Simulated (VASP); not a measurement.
GaP (zinc blende): the PBEsol gap over mesh and path against the volume, with the cell scaled uniformly; PBEsol's own equilibrium is at 20.045 Å³/atom. VASP (PAW), 400 eV cut-off, 9×9×9 Γ-centred mesh, Gaussian smearing of 0.050 eV, potentials Ga_d P.  Fit the value as a straight line in ln V.

```tsv
V (Å³/atom)	PBEsol gap over mesh and path (eV)
18.241	1.257
18.842	1.328
19.444	1.392
20.045	1.450
20.646	1.501
21.248	1.356
```

Task: Fit the rows as the text says and predict the value at 17.639.

Result: The slope against ln V is 1.02 eV, but it is not the deformation potential of any one gap. Up to 20.646 Å³/atom the gap is indirect, with the conduction-band minimum at or near X, and widens with volume. At 21.248 the minimum has moved to Γ, whose gap shrinks with volume. One line through both kinds of row is too flat for the indirect gap and so comes out too high at small volumes. The line misses the rows by up to 0.101 and gives 1.267 at 17.639. The run gave 1.178, -0.089 from the line.

Left out are failed runs and those whose mesh is unfit for this quantity.

The compound is GaP in the zinc blende structure.
